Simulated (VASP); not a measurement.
# CePbS3 (perovskite type (invented)) (R-3m) in VASP: single point with LDA

Aim: the single point of CePbS3 (perovskite type (invented)) with LDA.

Everything below comes from runs of VASP 6.6.1. Logs are shortened: lines on timing, memory, paths and dates and some standing lists are left out, and cuts for length are marked.

**1. The cell of the first run**

It takes space group R-3m (No. 166, trigonal). Conventional cell: a = 7.257 Å, b = 7.257 Å, c = 9.021 Å, α = 90.00°, β = 90.00°, γ = 120.00°. Pb (site symmetry -3m) has 12 S at 3.63 to 3.66 Å and 8 Ce at 4.45 to 4.51 Å within 4.8 Å. Within 3.4 Å of Ce (site symmetry -3m) lie 6 S at 2.58 Å. Within 3.4 Å of S (site symmetry 2/m) lie 2 Ce at 2.58 Å.

**2. Single point, LDA (strain trig of +0.005)**

The input, INCAR:

```
ALGO = Normal
EDIFF = 1E-6
ENCUT = 520
GGA = CA
ISIF = 2
ISMEAR = 0
LASPH = T
LCHARG = T
LELF = T
LREAL = F
LVHAR = T
LWAVE = F
NBANDS = 30
NELM = 100
PREC = Accurate
SIGMA = 0.01
```

The input, KPOINTS:

```
k-points
0
Gamma
  6 6 6
```

The input, POSCAR:

```
CePbS3
1.0
    5.1569632269      0.0257848161      0.0257848161
    0.0257848161      5.1569632269      0.0257848161
    0.0257848161      0.0257848161      5.1569632269
Pb Ce S
1 1 3
Direct
    0.0000000000      0.0000000000      0.0000000000
    0.5000000000      0.5000000000      0.5000000000
    0.5000000000      0.5000000000      0.0000000000
    0.5000000000      0.0000000000      0.5000000000
    0.0000000000      0.5000000000      0.5000000000
```

Potentials or basis: VASP PAW LDA potentials, release 64 (Pb_d, Ce, S).

Run with:

```sh
cat potpaw_LDA.64/Pb_d/POTCAR potpaw_LDA.64/Ce/POTCAR potpaw_LDA.64/S/POTCAR > POTCAR
mpirun -np 1 vasp_std > vasp.out
```

OUTCAR:

```text
EDIFF = 1E-6
   ENCUT = 520
   GGA = CA
   ISIF = 2
   ISMEAR = 0
   LASPH = T
   LREAL = F
   NELM = 100
   PREC = Accurate

 ion  position               nearest neighbor table
   1  0.000  0.000  0.000-
   2  0.500  0.500  0.500-   4 2.58   5 2.58   4 2.58   5 2.58   3 2.58   3 2.58
   3  0.500  0.500  0.000-   2 2.58   2 2.58
   4  0.500  0.000  0.500-   2 2.58   2 2.58
   5  0.000  0.500  0.500-   2 2.58   2 2.58

  LATTYP: Found a trigonal (rhomboedric) cell.
 ALAT       =     5.1570921494
 COS(alpha) =     0.0100244988

  Lattice vectors:

 A1 = (   5.1569632269,   0.0257848161,   0.0257848161)
 A2 = (   0.0257848161,   5.1569632269,   0.0257848161)
 A3 = (   0.0257848161,   0.0257848161,   5.1569632269)

Analysis of symmetry for initial positions (statically):
=====================================================================
 Subroutine PRICEL returns:
 Original cell was already a primitive cell.

 Routine SETGRP: Setting up the symmetry group for a
 trigonal (rhombohedral) supercell.

 Subroutine GETGRP returns: Found 12 space group operations
 (whereof 12 operations were pure point group operations)
 out of a pool of 12 trial point group operations.

The static configuration has the point symmetry D_3d.

Analysis of symmetry for dynamics (positions and initial velocities):
=====================================================================
 Subroutine PRICEL returns:
 Original cell was already a primitive cell.

 Routine SETGRP: Setting up the symmetry group for a
 trigonal (rhombohedral) supercell.

 Subroutine GETGRP returns: Found 12 space group operations
 (whereof 12 operations were pure point group operations)
 out of a pool of 12 trial point group operations.

The dynamic configuration has the point symmetry D_3d.

 Subroutine INISYM returns: Found 12 space group operations
 (whereof 12 operations are pure point group operations),
 and found     1 'primitive' translations

----------------------------------------------------------------------------------------

                                     Primitive cell

  volume of cell :     137.1354

  direct lattice vectors                    reciprocal lattice vectors
     5.156963227  0.025784816  0.025784816     0.193922219 -0.000964787 -0.000964787
     0.025784816  5.156963227  0.025784816    -0.000964787  0.193922219 -0.000964787
     0.025784816  0.025784816  5.156963227    -0.000964787 -0.000964787  0.193922219

  length of vectors
     5.157092149  5.157092149  5.157092149     0.193927019  0.193927019  0.193927019

  position of ions in fractional coordinates (direct lattice)
     0.000000000  0.000000000  0.000000000
     0.500000000  0.500000000  0.500000000
     0.500000000  0.500000000  0.000000000
     0.500000000  0.000000000  0.500000000
     0.000000000  0.500000000  0.500000000

  ion indices of the primitive-cell ions
   primitive index   ion index
                 1           1
                 2           2
                 3           3
                 4           4
                 5           5

----------------------------------------------------------------------------------------

 KPOINTS: k-points

Automatic generation of k-mesh.
 Grid dimensions read from file:
 generate k-points for:    6    6    6

 Generating k-lattice:

  Cartesian coordinates                     Fractional coordinates (reciprocal lattice)
     0.032320370 -0.000160798 -0.000160798     0.166666667  0.000000000  0.000000000
    -0.000160798  0.032320370 -0.000160798     0.000000000  0.166666667  0.000000000
    -0.000160798 -0.000160798  0.032320370     0.000000000  0.000000000  0.166666667

  Length of vectors
     0.032321170  0.032321170  0.032321170

  Shift w.r.t. Gamma in fractional coordinates (k-lattice)
     0.000000000  0.000000000  0.000000000

 Subroutine IBZKPT returns following result:
 ===========================================

 Found     32 irreducible k-points:

 Following reciprocal coordinates:
            Coordinates               Weight
  0.000000  0.000000  0.000000      1.000000
  0.166667 -0.000000 -0.000000      6.000000
  0.333333 -0.000000 -0.000000      6.000000
  0.500000 -0.000000 -0.000000      3.000000
  0.166667  0.166667 -0.000000      6.000000
  0.333333  0.166667 -0.000000     12.000000
[... 16 lines left out ...]
  0.500000  0.500000  0.166667      6.000000
 -0.333333  0.500000  0.166667     12.000000
 [... further k-points ...]
   k-points           NKPTS =     32   k-points in BZ     NKDIM =     32   number of bands    NBANDS=     30
   number of dos      NEDOS =    301   number of ions     NIONS =      5
   total plane-waves  NPLWV =  64000
   dimension x,y,z NGX =    40 NGY =   40 NGZ =   40
   dimension x,y,z NGXF=    80 NGYF=   80 NGZF=   80
   ions per type =               1   1   3
   NGX,Y,Z   is equivalent  to a cutoff of  12.89, 12.89, 12.89 a.u.
   NGXF,Y,Z  is equivalent  to a cutoff of  25.79, 25.79, 25.79 a.u.
 SYSTEM =  unknown system
   PREC   = accura    normal or accurate (medium, high low for compatibility)
   ISTART =      0    job   : 0-new  1-cont  2-samecut
   ICHARG =      2    charge: 1-file 2-atom 10-const
   ISPIN  =      1    spin polarized calculation?
   LNONCOLLINEAR =      F non collinear calculations
   LSORBIT =      F    spin-orbit coupling
   LASPH  =      T    aspherical Exc in radial PAW
   ENCUT  =  520.0 eV  38.22 Ry    6.18 a.u.   9.59  9.59  9.59*2*pi/ulx,y,z
   NELM   =    100;   NELMIN=  2; NELMDL= -5     # of ELM steps
   EDIFF  = 0.1E-05   stopping-criterion for ELM
   LREAL  =      F    real-space projection
   EDIFFG = 0.1E-04   stopping-criterion for IOM
   NSW    =      0    number of steps for IOM
   IBRION =     -1    ionic relax: 0-MD 1-quasi-New 2-CG
   NFREE  =      0    steps in history (QN), initial steepest desc. (CG)
   ISIF   =      2    stress and relaxation
   ISYM   =      2    0-nonsym 1-usesym 2-fastsym
   POTIM  = 0.5000    time-step for ionic-motion
   TEBEG  =    0.0;   TEEND  =   0.0 temperature during run
   PSTRESS=    0.0 pullay stress
   NELECT =      44.0000    total number of electrons
   NUPDOWN=      -1.0000    fix difference up-down
   EMIN   =  10.00;   EMAX   =-10.00  energy-range for DOS
   EFERMI =   0.00;   METHOD = LEGACY
   ISMEAR =     0;   SIGMA  =   0.01  broadening in eV -4-tet -1-fermi 0-gaus
   EFERMI_NEDOS =   21; number of points for ismear=-14 and -15
   IALGO  =     38    algorithm
   IMIX   =      4    mixing-type and parameters
     AMIX     =   0.40;   BMIX     =  1.00
     AMIX_MAG =   1.60;   BMIX_MAG =  1.00
  volume/ion in A,a.u.               =      27.43       185.09
  Fermi-wavevector in a.u.,A,eV,Ry     =   1.120751  2.117912 17.090047  1.256083
  Thomas-Fermi vector in A             =   2.257400
   LORBIT       =      0    0 simple, 1 ext, 2 COOP (PROOUT), +10 PAW based schemes
   GGA     = CA    functional components
   LHFCALC =     F    Hartree Fock is set to
   AEXX    =    0.0000 exact exchange contribution
   IVDW    =     0    specifies the selected vdW correction
   LEPSILON=     F    determine dielectric tensor
   LRPA    =     F    only Hartree local field effects (RPA)
 non-spin polarized calculation
 Gauss-broadening in eV      SIGMA  =   0.01
  energy-cutoff  :      520.00
  volume of cell :      137.14
 maximum number of plane-waves:      3755
 NGX is ok and might be reduce to    40
   NGX = 19   NGY = 19   NGZ = 19

 number of electron      43.9999995 magnetization

 Free energy of the ion-electron system (eV)
  ---------------------------------------------------
  ext. energy  EPLUGINS =         0.00000000
  ---------------------------------------------------
  free energy    TOTEN  =       -29.29295436 eV

  energy without entropy =      -29.29295436  energy(sigma->0) =      -29.29295436

 E-fermi :   4.1801     XC(G=0):  -9.5997

 val. band max:        4.0851730029   @ k =   0.5000   0.5000   0.5000
 cond. band min:       4.6535740634   @ k =   0.5000  -0.0000  -0.0000
 fundamental gap:      0.5684010605
 Fermi energy:         4.1800658331

 k-point     1 :       0.0000    0.0000    0.0000
  band No.  band energies     occupation
      1     -29.1657      2.00000
      2     -13.6767      2.00000
      3     -13.6767      2.00000
      4     -13.6727      2.00000
      5     -13.6684      2.00000
      6     -13.6684      2.00000
[... 22 lines left out ...]
     29       6.3498      0.00000
     30       6.3509      0.00000

 k-point     2 :       0.1667   -0.0000   -0.0000
  band No.  band energies     occupation
      1     -29.1647      2.00000
      2     -13.6765      2.00000
      3     -13.6759      2.00000
      4     -13.6730      2.00000
      5     -13.6688      2.00000
      6     -13.6684      2.00000
[... 22 lines left out ...]
     29       6.1710      0.00000
     30       6.1808      0.00000

 k-point     3 :       0.3333   -0.0000   -0.0000
  band No.  band energies     occupation
      1     -29.1628      2.00000
      2     -13.6763      2.00000
      3     -13.6745      2.00000
      4     -13.6737      2.00000
      5     -13.6697      2.00000
      6     -13.6684      2.00000
[... 22 lines left out ...]
     29       6.0571      0.00000
     30       6.1405      0.00000

 k-point     4 :       0.5000   -0.0000   -0.0000
  band No.  band energies     occupation
      1     -29.1617      2.00000
      2     -13.6762      2.00000
      3     -13.6745      2.00000
      4     -13.6734      2.00000
      5     -13.6702      2.00000
      6     -13.6684      2.00000
[... 22 lines left out ...]
     29       5.9421      0.00000
     30       6.0518      0.00000

 k-point     5 :       0.1667    0.1667   -0.0000
  band No.  band energies     occupation
      1     -29.1637      2.00000
      2     -13.6760      2.00000
      3     -13.6753      2.00000
      4     -13.6734      2.00000
      5     -13.6693      2.00000
      6     -13.6685      2.00000
[... 22 lines left out ...]
     29       5.9180      0.00000
     30       5.9839      0.00000
[... 526 lines left out ...]
     29       5.5660      0.00000
     30       5.7282      0.00000

 k-point    22 :      -0.1667    0.3333    0.1667
  band No.  band energies     occupation
      1     -29.1609      2.00000
      2     -13.6753      2.00000
      3     -13.6746      2.00000
      4     -13.6740      2.00000
      5     -13.6696      2.00000
      6     -13.6686      2.00000
[... 22 lines left out ...]
     29       5.7136      0.00000
     30       5.8324      0.00000

 k-point    23 :       0.5000    0.5000    0.1667
  band No.  band energies     occupation
      1     -29.1571      2.00000
      2     -13.6767      2.00000
      3     -13.6747      2.00000
      4     -13.6732      2.00000
      5     -13.6705      2.00000
      6     -13.6682      2.00000
[... 22 lines left out ...]
     29       5.5441      0.00000
     30       5.6418      0.00000

 k-point    24 :      -0.3333    0.5000    0.1667
  band No.  band energies     occupation
      1     -29.1581      2.00000
      2     -13.6765      2.00000
      3     -13.6745      2.00000
      4     -13.6734      2.00000
      5     -13.6700      2.00000
      6     -13.6683      2.00000
[... 22 lines left out ...]
     29       5.5598      0.00000
     30       5.6640      0.00000

 [... further k-points ...]
[... 5 lines left out ...]
  --------------------------------------------------------------------------------------
  -------------------------------------------------------------------------------------
  Total       -0.0235842     -0.0235842     -0.0235842     -0.0480080     -0.0480080     -0.0480080
  in kB       -0.2755388     -0.2755388     -0.2755388     -0.5608862     -0.5608862     -0.5608862
  external PRESSURE =      -0.2755388 kB  Pullay stress =       0.0000000 kB

 VOLUME and BASIS-vectors are now :
 -----------------------------------------------------------------------------
  energy-cutoff  :      520.00
  volume of cell :      137.14
      direct lattice vectors                 reciprocal lattice vectors
     5.156963227  0.025784816  0.025784816     0.193922219 -0.000964787 -0.000964787
     0.025784816  5.156963227  0.025784816    -0.000964787  0.193922219 -0.000964787
     0.025784816  0.025784816  5.156963227    -0.000964787 -0.000964787  0.193922219

 POSITION                                       TOTAL-FORCE (eV/Angst)
 -----------------------------------------------------------------------------------
      0.00000      0.00000      0.00000        -0.000000     -0.000000      0.000000
      2.60427      2.60427      2.60427         0.000000      0.000000      0.000000
      2.59137      2.59137      0.02578        -0.000000      0.000000      0.000000
      2.59137      0.02578      2.59137         0.000000     -0.000000     -0.000000
      0.02578      2.59137      2.59137         0.000000     -0.000000      0.000000
 -----------------------------------------------------------------------------------
    total drift:                                0.000000      0.000000     -0.000000

  FREE ENERGIE OF THE ION-ELECTRON SYSTEM (eV)
  ---------------------------------------------------
  free  energy   TOTEN  =       -29.2929543587 eV

  energy  without entropy=      -29.2929543587  energy(sigma->0) =      -29.29295436
```

It took 4.8 min on 1 thread of Intel Xeon Platinum 8259CL at 2.50GHz (Skylake/Cascade Lake), shared host; peak memory 0.3 GiB.

Results:

```yaml
Free_energy: -29.2930 eV
Pressure: 0.0 GPa
Band_gap_on_the_k_mesh: 0.57 eV (least direct gap 0.61 eV)
```

Caveat: the cell differs from its parent crystal (strain trig of +0.005); spin-orbit coupling is left out, which moves the levels of the heavy elements. A k mesh can miss the band edges.
